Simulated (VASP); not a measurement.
Given:

```
HgO
1.0
    3.74731     0.00000     0.00000
   -1.87366     3.24527     0.00000
    0.00000     0.00000     8.89903
Hg O
3 3
Direct
  0.76533   0.76533   0.00000
  0.23467   0.00000   0.66667
  0.00000   0.23467   0.33333
  0.44492   0.44492   0.50000
  0.55508   0.00000   0.16667
  0.00000   0.55508   0.83333
```

These are PBEsol GGA, VASP's PBE PAW potentials (set 64) (plane waves; VASP) values and carry that method's errors. Settings: 400 eV cut-off, 8×8×3 Γ-centred mesh, Gaussian smearing of 0.010 eV, potentials Hg O.

At this cut-off the stress carries a Pulay error, which pulls relaxed volumes low.

Task: Give the stress tensor in GPa (positive for a compressed cell).

Result: 
```
-7.27   0.00   0.00
 0.00  -7.27   0.00
 0.00   0.00  -8.77
```
The pressure is its mean diagonal, -7.77 GPa.

The structure comes from a computed database's HgO entry (P3_221); how it stands against other phases isn't given here. The cell was not relaxed at this level.
